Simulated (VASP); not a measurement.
Data:

```yaml
crystal:
  lattice:
    - [0.00000, 3.26896, 3.26896]
    - [3.26896, 0.00000, 3.26896]
    - [3.26896, 3.26896, 0.00000]
  atoms:
    - { symbol: Sn, position: [0.00000, 0.00000, 0.00000] }
    - { symbol: Sn, position: [0.25000, 0.25000, 0.25000] }
```

All values below come from PBEsol GGA, VASP's PBE PAW potentials (set 64) (plane waves; VASP). Numerical set-up: 400 eV cut-off, 9×9×9 Γ-centred mesh, first-order Methfessel-Paxton smearing of 0.10 eV, potentials Sn_d.

Unless said otherwise, spin-orbit coupling is left out, though it shifts the bands of the heavy elements here.

Question: What does the run give for the energy per atom (σ→0), band gap (on the k-mesh) with the smallest direct gap where there is one?

Answer: 
| Item | Value |
|---|---|
| band gap (on the k-mesh) | none (metal, semimetal or under 0.01 eV) |
| energy per atom (σ→0) | -4.230 eV/atom |

The absolute energy has meaning only against runs of the same code, potentials and settings.

The compound is Sn in the diamond structure, grey tin, stable below 13 °C. It was relaxed first. The start is the result of an earlier pass.
